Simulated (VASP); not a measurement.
A convergence study with VASP on AlN (zinc blende): a few settings are varied, all else stays as given below, so the limit is that of these other settings. The cell's lengths are 1 % over those of the tabulated start and one atom is moved, so it is off equilibrium.

```
CELL_PARAMETERS angstrom
      0.00000     2.21190     2.21190
      2.21190     0.00000     2.21190
      2.21190     2.21190     0.00000
ATOMIC_POSITIONS crystal
  Al 0.00000 0.00000 0.00000
  N  0.23630 0.26370 0.26370
```

The numbers are results of PBE GGA, VASP's PBE PAW potentials (set 64) (plane waves; VASP), not measurements. The last row used: ADDGRID = .TRUE., 600 eV cut-off, 11×11×11 Γ-centred mesh, Gaussian smearing of 0.050 eV, potentials Al N.

Gaps are read on the run's mesh, which can miss a band edge.

| setting | E (eV/atom) | pressure (GPa) | gap on the mesh (eV) | plane waves |
|---|---|---|---|---|
| ADDGRID = unset, ENCUT = 300, PREC = Low | -7.4039 | -22.11 | 3.238 | 268 |
| ADDGRID = unset, ENCUT = 300, PREC = Normal | -7.4036 | -22.11 | 3.238 | 268 |
| ADDGRID = .TRUE., ENCUT = 300, PREC = Normal | -7.4036 | -22.11 | 3.238 | 268 |
| ADDGRID = .TRUE., ENCUT = 300, PREC = Accurate | -7.4024 | -22.06 | 3.237 | 268 |
| ADDGRID = unset, ENCUT = 400, PREC = Low | -7.4118 | -5.78 | 3.264 | 411 |
| ADDGRID = unset, ENCUT = 400, PREC = Normal | -7.4114 | -5.77 | 3.264 | 411 |
| ADDGRID = .TRUE., ENCUT = 400, PREC = Normal | -7.4114 | -5.77 | 3.264 | 411 |
| ADDGRID = .TRUE., ENCUT = 400, PREC = Accurate | -7.4108 | -5.82 | 3.264 | 411 |
| ADDGRID = unset, ENCUT = 500, PREC = Low | -7.4108 | -2.54 | 3.259 | 560 |
| ADDGRID = unset, ENCUT = 500, PREC = Normal | -7.4105 | -2.54 | 3.259 | 560 |
| ADDGRID = .TRUE., ENCUT = 500, PREC = Normal | -7.4105 | -2.54 | 3.259 | 560 |
| ADDGRID = .TRUE., ENCUT = 500, PREC = Accurate | -7.4105 | -2.54 | 3.259 | 560 |
| ADDGRID = unset, ENCUT = 600, PREC = Low | -7.4114 | -2.62 | 3.259 | 736 |
| ADDGRID = unset, ENCUT = 600, PREC = Normal | -7.4110 | -2.62 | 3.259 | 736 |
| ADDGRID = .TRUE., ENCUT = 600, PREC = Normal | -7.4110 | -2.62 | 3.259 | 736 |
| ADDGRID = .TRUE., ENCUT = 600, PREC = Accurate | -7.4110 | -2.62 | 3.259 | 736 |

Left out are rungs that failed or repeat a setting and relaxations that didn't move; long series are thinned to 24 rows.

The compound is AlN in the zinc blende structure, a metastable form; wurtzite is the usual one. The cell was not relaxed at this level, it is distorted from the ideal structure.
